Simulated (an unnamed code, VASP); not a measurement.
# ZnSe in two plane-wave programs

One calculation is typed for both programs; each brings its own data sets. How far apart do they land? The cell is generated by rule, not measured, and may not be a known phase. The structure shown is the end of the unnamed-code relaxation below.

Program: the unnamed code. Level of theory: plane waves, with VASP 6.6.1 beside it; PBEsol. Results are calculated unless marked as measured.

## Step 1: Starting point

It takes space group I-4m2 (No. 119, tetragonal). Conventional cell: a = 4.031 Å, b = 4.031 Å, c = 5.548 Å, α = 90.00°, β = 90.00°, γ = 90.00°. Nearest to Zn lie 4 Se at 2.45 Å. Nearest to Se lie 4 Zn at 2.45 Å. Farther neighbours and most contacts between anions are not listed.

## Step 2: unnamed code: relaxation, PBEsol

The unnamed code runs on its default PAW (the set named soft_2) files.

This run makes the geometry at which the two programs are then compared.

File input.yaml:

```yaml
crystal:
  lattice:
    - [4.031, 0.0, 0.0]
    - [0.0, 4.031, 0.0]
    - [0.0, 0.0, 5.7675135911]
  atoms:
    - { symbol: Zn, position: [0.0, 0.0, 0.0] }
    - { symbol: Se, position: [0.5, 0.0, 0.25] }
    - { symbol: Zn, position: [0.5, 0.5, 0.5] }
    - { symbol: Se, position: [0.0, 0.5, 0.75] }
kpoints:
  mp_grid: { grid: [6, 6, 4] }
scf:
  occupations: { method: fixed }
  max_iter: 120
hamiltonian:
  xc: pbesol
output: {}
relax:
  f_tol: 0.01
  max_steps: 40
  cell: { fix: [a, b, angles] }
```

On the command line:

```console
$ dft run input.yaml --threads 4 --pin off --max-ram 10240MiB --backend cpu --events-out ev --progress --plain --runs-dir out
```

Numbers of over 12 decimals in the logs are rounded to 6 here.

What it wrote:

```text
Engine: dft, aarch64-unknown-linux-gnu
Pseudopotentials: kind: paw
Pseudopotential: Zn, paw, valence charge 12, recommended cutoff 420 eV (normal), Zn.paw
Pseudopotential: Se, paw, valence charge 16, recommended cutoff 420 eV (normal), Se.paw
Functional definition: PBEsol
  exchange = pbesol_x
  correlation = pbesol_c
Crystal: 4 atoms, lattice volume = 93.716 Å³
Basis set: ecut = 420 eV, 1843 PW (Γ), exchange–correlation on 54×54×80 points (8 copies of the dense FFT grid, shifted against one another)
Bands: 34, of which v1, the nominal top of the filled ones, is band 28 counted from 1 (27 counted from 0)
Symmetry: 16 space group operations
Space group: I-4m2 (ITA 119), of the structure as read, at distance tolerance 4.5e-5 Å
k-points: 30 of 144 (time reversal used)
Non-local potential: Zn, projectors of the file, l = 0: 2, l = 1: 2, l = 2: 3, l = 3: 1
Non-local potential: Se, projectors of the file, l = 0: 2, l = 1: 2, l = 2: 3, l = 3: 1
PAW form: soft (Blöchl's): semilocal exchange-correlation on the pseudo side does not see the compensation charge
PAW frozen core: Zn, regenerated for the run's functional, and the local potential with it (the file was generated under x = pbe(κ = 0.804, μ = 0.219515), c = pbe(β = 0.066725))
PAW frozen core: Se, regenerated for the run's functional, and the local potential with it (the file was generated under x = pbe(κ = 0.804, μ = 0.219515), c = pbe(β = 0.066725))
PAW one-centre angular grid: Zn, 590 points (default); XC on 64 Gauss nodes
PAW one-centre angular grid: Se, 590 points (default); XC on 64 Gauss nodes
Initial density: superposition of atomic densities (neutral atoms: chi_scale 0, normalization atom), corrected by the library's trained network
Initial wavefunctions: pseudopotential atomic-orbital guess
Functional: x = pbesol(κ = 0.804, μ = 0.123457), c = pbesol(β = 0.046)
SCF iter   1: F=—  HF=-17412.870312 eV  |F-HF|=—  |Δ(HF+E_count)|=         —  Δρ=3.70e-3  dr2=1.33e-2  ethr=1.77e-3  ⟨swp⟩=4.9  Hψ=3768  notcnv=0  defer=107
preconditioner: auto → Resta (q_TF=auto, 2.504 Å⁻¹)  ε∞=5.4  [insulator: Δε(μ)=1.010 eV  Ē_g=10.920 eV  n_scr=28 (ndim 8)  ℏωp=23.0 eV  f_vac=0.127  ε∞_Penn≈5.4]
SCF iter   2: F=—  HF=-17412.866124 eV  |F-HF|=—  |Δ(HF+E_count)|=   4.19e-3  Δρ=1.33e-3  dr2=3.15e-3  ethr=2.38e-5  ⟨swp⟩=2.0  Hψ=1800  notcnv=0  defer=120
SCF iter   3: F=—  HF=-17412.865664 eV  |F-HF|=—  |Δ(HF+E_count)|=   4.60e-4  Δρ=1.06e-3  dr2=9.69e-4  ethr=5.62e-6  ⟨swp⟩=2.0  Hψ=1525  notcnv=0  defer=90
automatic band count: iteration 3 solves 33 bands in place of 34: the levels show a gap, and the empty bands left out lie too high to hold charge; the band table lists the bands solved (type scf.n_extra_bands for more)
SCF iter   4: F=—  HF=-17412.865503 eV  |F-HF|=—  |Δ(HF+E_count)|=   1.61e-4  Δρ=3.36e-4  dr2=1.30e-4  ethr=1.73e-6  ⟨swp⟩=2.0  Hψ=1501  notcnv=0  defer=90
SCF iter   5: F=—  HF=-17412.865572 eV  |F-HF|=—  |Δ(HF+E_count)|=   6.93e-5  Δρ=1.37e-4  dr2=2.21e-5  ethr=2.32e-7  ⟨swp⟩=2.1  Hψ=1507  notcnv=0  defer=53
SCF iter   6: F=—  HF=-17412.865593 eV  |F-HF|=—  |Δ(HF+E_count)|=   2.02e-5  Δρ=2.89e-5  dr2=6.08e-7  ethr=3.94e-8  ⟨swp⟩=2.1  Hψ=1497  notcnv=0  defer=27
SCF iter   7: F=-17412.865594 eV  HF=-17412.865594 eV  |F-HF|=4.07e-8  |Δ(HF+E_count)|=   1.31e-6  Δρ=6.94e-6  dr2=3.18e-8  ethr=1.79e-10  ⟨swp⟩=4.0  Hψ=3621  notcnv=0
SCF 1 converged in 7 iterations: F = -17412.865594 eV  dr2 = 3.18e-8
  greatest PAW one-centre occupation: 1.000 electrons in one spin orbital (limit 2), on the Se atom at site 3 (counted from 0), in its partial waves of l = 2
relax step   1: F+E_penalty+E_count = -17412.86559393 eV  Δ(F+E_penalty+E_count) = +0.000e0 eV  max|allowed force component| = 1.258e-17 eV/Å  Δτ_max = 0.0000 Å  P = -2.764 GPa  Ω = 93.716 Å³  fix = [a, b, alpha, beta, gamma]  reactions: a -2.601, b -2.601 GPa  (7 SCF iters, dr2 threshold 1.00e-7 eV, accepted)
[...]
relax step   2: F+E_penalty+E_count = -17412.89863233 eV  Δ(F+E_penalty+E_count) = -3.304e-2 eV  max|allowed force component| = 1.520e-16 eV/Å  Δτ_max = 0.0000 Å  P = -1.168 GPa  Ω = 91.078 Å³  energy of the carried Pulay correction = +7.967e-4 eV  fix = [a, b, alpha, beta, gamma]  reactions: a -1.352, b -1.352 GPa  (6 SCF iters, dr2 threshold 4.00e-7 eV, accepted)
[...]
relax step   3: F+E_penalty+E_count = -17412.90112088 eV  Δ(F+E_penalty+E_count) = -2.489e-3 eV  max|allowed force component| = 4.077e-17 eV/Å  Δτ_max = 0.0000 Å  P = -0.554 GPa  Ω = 90.156 Å³  energy of the carried Pulay correction = +1.081e-3 eV  fix = [a, b, alpha, beta, gamma]  reactions: a -0.850, b -0.850 GPa  (5 SCF iters, dr2 threshold 4.00e-7 eV, accepted)
[...]
relax step   4: F+E_penalty+E_count = -17412.90008141 eV  Δ(F+E_penalty+E_count) = +1.039e-3 eV  max|allowed force component| = 4.684e-17 eV/Å  Δτ_max = 0.0000 Å  P = -0.556 GPa  Ω = 90.156 Å³  fix = [a, b, alpha, beta, gamma]  reactions: a -0.851, b -0.851 GPa  stress off target by 3.32e-2 GPa on what of the cell is left free  SCF on the basis re-selected at this cell (its energy is not comparable with the rows above)  (7 SCF iters)
basis re-selected at this cell: Δ(F+E_penalty+E_count) = +1.039e-3 eV, ΔP = -0.002 GPa vs the last step (what re-selecting the basis moved, of the pressure what is left beyond the Pulay correction that the steps carried, after the strain that the cell walked since its last selection, with what the two solves' SCF thresholds leave and, on support functions, any second-order correction that the steps lacked; it is no m [...]
SCF converged after 7 iterations
Free energy (F): -17412.900081 eV
Harris-Foulkes:  -17412.900081 eV  (|F-HF|=2.91e-11)
Internal energy: -17412.900081 eV  (E = F + TS)
E sigma→0 (E₀):  -17412.900081 eV
Fermi energy:    6.842647 eV
--- Per-component energies (eV) ---
  E_band       = -766.263079
  E_kinetic    = 500.415295
  E_local      = -8759.300642  (includes V_loc(G=0)·N_el)
  E_nonlocal   = 45.384299
  E_hartree    = 4052.711481
  E_xc         = -478.062410
  E_vxc        = -301.306094  (∫ρ·V_xc dr)
  E_paw        = -7317.715842  (= ΣΔE_a)
  E_vpaw       = -356.876904  (= ΣTr[D̂ρ^β])
  E_aug_tail   = -0.001842  (compensation charges beyond the density's cutoff)
  E_ewald      = -5459.942030
  E_core_change = 3.611611  (= ΣΔE_core)
  E_smearing   = -0.000000  (= −TS)
  E_closure    = -0.000000  (closes the sum)
  Σ components = -17412.900081   (vs F -17412.900081, Δ=0.00e0)
--- Forces (eV/Å), atoms counted from 1 ---
  atom   1  Zn     0.00000000     0.00000000    -0.00000000
  atom   2  Se    -0.00000000     0.00000000     0.00000000
  atom   3  Zn     0.00000000     0.00000000    -0.00000000
  atom   4  Se    -0.00000000     0.00000000     0.00000000
  max |Σ_I F_I| component: 1.46e-16 eV/Å
--- Stress (GPa, compression-positive) ---
       -0.850717       0.000000      -0.000000
        0.000000      -0.850717       0.000000
       -0.000000       0.000000       0.033184
  P = ⅓ Tr σ = -0.5561 GPa (-5.561 kbar)
--- Relaxed structure (3 steps of the walk, 3 accepted, 1 SCFs on fresh bases) ---
  F+E_penalty+E_count = -17412.90008141 eV   max|allowed force component| = 4.684e-17 eV/Å   (the final SCF, on the basis selected at the relaxed cell)
  cell:  # Å, volume = 90.1555 Å³
    - [4.031, 0.0, 0]
    - [0.0, 4.031, 0]
    - [0, 0, 5.548387]
  atoms:
    - { symbol: Zn, position: [0, 0, 0] }
    - { symbol: Se, position: [0.5, 0, 0.250000] }
    - { symbol: Zn, position: [0.5, 0.5, 0.500000] }
    - { symbol: Se, position: [0, 0.5, 0.750000] }
```

Run time: 6.6 s. Hardware: 4 threads of Arm Neoverse V2, shared host; peak memory 0.38 GiB.

Reading the cycles: dr2 is the Hartree energy of the density residual (eV), the measure of convergence; HF is the Harris–Foulkes estimate of the energy, which meets the free energy F at convergence.

## Step 3: VASP: single point, PBEsol

The same cell, functional and mesh now go to VASP, with its own data sets.

Lines of VASP's logs that name or quote its potential files are left out.

File INCAR:

```
SYSTEM = ZnSe
PREC = Accurate
ENCUT = 500
EDIFF = 1E-06
NELM = 120
ISMEAR = 0
SIGMA = 0.01
LREAL = .FALSE.
ALGO = Normal
GGA = PS
NBANDS = 24
LORBIT = 11
LWAVE = .FALSE.
LCHARG = .FALSE.
ISIF = 2
LASPH = .TRUE.
GGA_COMPAT = .FALSE.
EFERMI = MIDGAP
```

File POSCAR:

```
ZnSe
1.0
    4.0310000000      0.0000000000      0.0000000000
    0.0000000000      4.0310000000      0.0000000000
    0.0000000000      0.0000000000      5.5483867270
Zn Se
2 2
Direct
    0.0000000000      0.0000000000      0.0000000000
    0.5000000000      0.5000000000      0.5000000000
    0.5000000000      0.0000000000      0.2500000000
    0.0000000000      0.5000000000      0.7500000000
```

File KPOINTS:

```
Automatic mesh
0
Gamma
6 6 4
0 0 0
```

The projector-augmented-wave data sets are Zn and Se (PBE family, release 64).

On the command line:

```console
$ mpirun -np 1 vasp_std
```

What it wrote:

```text
[banner, memory and clock lines left out]
running    1 mpi-ranks, on    1 nodes
 distrk:  each k-point on    1 cores,    1 groups
 distr:  one band on    1 cores,    1 groups

 POSCAR found type information on POSCAR ZnSe
 POSCAR found :  2 types and       4 ions
|                                                                             |
|               ----> ADVICE to this user running VASP <----                  |
|                                                                             |
|     You enforced a specific xc type in the INCAR file but a different       |
|     [... a line on the potential file left out ...]
|     I HOPE YOU KNOW WHAT YOU ARE DOING!                                     |
|                                                                             |

 LDA part: xc-table for (Slater+PW92), standard interpolation
 POSCAR, INCAR and KPOINTS ok, starting setup
 FFT: planning ... GRIDC
 FFT: planning ... GRID_SOFT
 FFT: planning ... GRID
 WAVECAR not read
 entering main loop
       N       E                     dE             d eps       ncg     rms          rms(c)
DAV:   1     0.221375057028E+03    0.22138E+03   -0.16921E+04  1440   0.168E+03
DAV:   2     0.468855371258E+01   -0.21669E+03   -0.20901E+03  1528   0.343E+02
DAV:   3    -0.138611478237E+02   -0.18550E+02   -0.18465E+02  1776   0.103E+02
DAV:   4    -0.141472288275E+02   -0.28608E+00   -0.28600E+00  1632   0.133E+01
DAV:   5    -0.141493490860E+02   -0.21203E-02   -0.21202E-02  1784   0.106E+00    0.671E+00
DAV:   6    -0.135579996347E+02    0.59135E+00   -0.16581E+00  1872   0.362E+01    0.519E+00
DAV:   7    -0.135432408756E+02    0.14759E-01   -0.81529E-01  1552   0.574E+00    0.218E+00
DAV:   8    -0.135391036535E+02    0.41372E-02   -0.16319E-02  1736   0.180E+00    0.645E-01
DAV:   9    -0.135384374236E+02    0.66623E-03   -0.51174E-03  1696   0.135E+00    0.104E-01
DAV:  10    -0.135384674185E+02   -0.29995E-04   -0.59810E-04  1816   0.347E-01    0.517E-02
DAV:  11    -0.135385310588E+02   -0.63640E-04   -0.16264E-04  1560   0.103E-01    0.119E-02
DAV:  12    -0.135385285800E+02    0.24788E-05   -0.48847E-05  2088   0.128E-01    0.412E-03
DAV:  13    -0.135385289578E+02   -0.37780E-06   -0.60540E-06  1552   0.351E-02
   1 F= -.13538529E+02 E0= -.13538529E+02  d E =0.000000E+00
```

From OUTCAR (step 3):

```text
ion  position               nearest neighbor table
   1  0.000  0.000  0.000-   3 2.45   4 2.45   4 2.45   3 2.45
   2  0.500  0.500  0.500-   3 2.45   4 2.45   3 2.45   4 2.45
   3  0.500  0.000  0.250-   1 2.45   2 2.45   2 2.45   1 2.45
   4  0.000  0.500  0.750-   1 2.45   2 2.45   1 2.45   2 2.45

  LATTYP: Found a simple tetragonal cell.
 ALAT       =     4.0310000000
 C/A-ratio  =     1.3764293543

 Subroutine GETGRP returns: Found  8 space group operations
 (whereof  8 operations were pure point group operations)

The static configuration has the point symmetry D_2d.

 Found     30 irreducible k-points:

   k-points           NKPTS =     30   k-points in BZ     NKDIM =     30   number of bands    NBANDS=     24

   dimension x,y,z NGX =    30 NGY =   30 NGZ =   40
   dimension x,y,z NGXF=    60 NGYF=   60 NGZF=   80

   ENCUT  =  500.0 eV  36.75 Ry    6.06 a.u.   7.35  7.35 10.12*2*pi/ulx,y,z

   NELECT =      36.0000    total number of electrons

 k-points in reciprocal lattice and weights: Automatic mesh
   0.00000000  0.00000000  0.00000000       0.007
   0.16666667  0.00000000  0.00000000       0.028
   0.33333333  0.00000000  0.00000000       0.028
   0.50000000  0.00000000  0.00000000       0.014
   0.16666667  0.16666667  0.00000000       0.028
   0.33333333  0.16666667  0.00000000       0.056
   0.50000000  0.16666667  0.00000000       0.028
   0.33333333  0.33333333  0.00000000       0.028
   0.50000000  0.33333333  0.00000000       0.028
[...]
0.50000000  0.33333333  0.50000000       0.028
   0.50000000  0.50000000  0.50000000       0.007

 average (electrostatic) potential at core
       1 -36.8726       2 -36.8726       3 -55.8696       4 -55.8696

 E-fermi :   2.2057

 k-point     1 :       0.0000    0.0000    0.0000
  band No.  band energies     occupation
    ...
     14      -0.7682      2.00000
     15      -0.7682      2.00000
     16       1.5394      2.00000
     17       1.5394      2.00000
     18       1.6343      2.00000
     19       2.7770      0.00000
     20       4.3088      0.00000
     21       4.7711      0.00000
     22       7.2982      0.00000
     23       7.3077      0.00000
    ...

 k-point     2 :       0.1667    0.0000    0.0000
  band No.  band energies     occupation
    ...
     14      -1.3221      2.00000
     15      -0.5822      2.00000
     16       0.1375      2.00000
     17       1.1951      2.00000
     18       1.4424      2.00000
     19       3.9787      0.00000
     20       4.6744      0.00000
     21       5.8527      0.00000
     22       7.1044      0.00000
     23       7.4928      0.00000
    ...

 k-point     3 :       0.3333    0.0000    0.0000
  band No.  band energies     occupation
    ...
     14      -1.6134      2.00000
     15      -1.4734      2.00000
     16      -0.0870      2.00000
     17       0.1356      2.00000
     18       1.1136      2.00000
     19       5.1055      0.00000
     20       5.1805      0.00000
     21       7.3411      0.00000
     22       7.7922      0.00000
     23       8.0034      0.00000
    ...

  Total       -0.3412990     -0.3412990      0.1538418      0.0000000      0.0000000     -0.0000000
  in kB       -6.0653138     -6.0653138      2.7339626      0.0000000      0.0000000     -0.0000000
  external PRESSURE =      -3.1322217 kB  Pullay stress =       0.0000000 kB

  energy-cutoff  :      500.00
  volume of cell :       90.16
      direct lattice vectors                 reciprocal lattice vectors
     4.031000000  0.000000000  0.000000000     0.248077400  0.000000000  0.000000000
     0.000000000  4.031000000  0.000000000     0.000000000  0.248077400  0.000000000
     0.000000000  0.000000000  5.548386727     0.000000000  0.000000000  0.180232570

 POSITION                                       TOTAL-FORCE (eV/Angst)
 -----------------------------------------------------------------------------------
      0.00000      0.00000      0.00000        -0.000000      0.000000      0.000000
      2.01550      2.01550      2.77419         0.000000      0.000000     -0.000000
      2.01550      0.00000      1.38710        -0.000000     -0.000000      0.000000
      0.00000      2.01550      4.16129        -0.000000     -0.000000      0.000000
 -----------------------------------------------------------------------------------
    total drift:                                0.000000      0.000000      0.000000

  FREE ENERGIE OF THE ION-ELECTRON SYSTEM (eV)
  ---------------------------------------------------
  free  energy   TOTEN  =       -13.5385289578 eV

  energy  without entropy=      -13.5385289578  energy(sigma->0) =      -13.53852896

 total charge
# of ion       s       p       d       tot
------------------------------------------
    1        0.540   0.458   9.785  10.782
    2        0.540   0.458   9.785  10.782
    3        1.437   2.417   0.031   3.885
    4        1.437   2.417   0.031   3.885
--------------------------------------------------
tot          3.954   5.748  19.633  29.335

[... 3 further parts left out ...]
```

The run ends at a pressure of -0.31 GPa.

## Step 4: Differences

Known differences besides the potentials themselves: fixed occupations in the unnamed code, narrow Gaussian smearing in VASP; the data sets hold 56 valence electrons in the unnamed code (on its default PAW (the set named soft_2) files) and 36 in VASP; the cutoff is 420 eV in the unnamed code and 500 eV in VASP; the unnamed code makes its cores anew for this functional, VASP keeps those of its PBE data sets; the unnamed code's pressure holds a Pulay correction, VASP's none. Total energies have different zeros and are not compared.

Compared:

```tsv
quantity	unnamed code	VASP	difference
pressure (GPa)	-0.56	-0.31	-0.24
gap on the k mesh (eV)	1.139	1.143	-0.004
```

A gap on the mesh is an upper bound, since the band edges may lie between its points.

## Step 5: Summary of results

| Item | Value |
| --- | --- |
| difference in gap on the k mesh (single point, PBEsol) | -0.0038 eV |

What this shows: The difference in gap on the k mesh is -0.0038 eV (single point, PBEsol), within the 0.08 eV picked in this series as the mark of a large difference. The data sets hold unlike numbers of valence electrons (56 in the unnamed code and 36 in VASP), so part of the differences may come from the potentials. How closely two codes agree says nothing of how well the functional describes the real material.

[Lines on the potential files, build, host, timing and source positions are cut from VASP's logs without a mark.]

[Logs are printed without paths, hosts, clocks, repeated set-up lines and the standing remarks that a program may print on its own settings, such as how far it seeks lower states.]

[Hosts, paths, dates, database ids (printed as entryN), source tags and the programs' standing remarks are cut or masked in the printed files.]

[VASP runs that did not converge can be left out without a line of their own.]
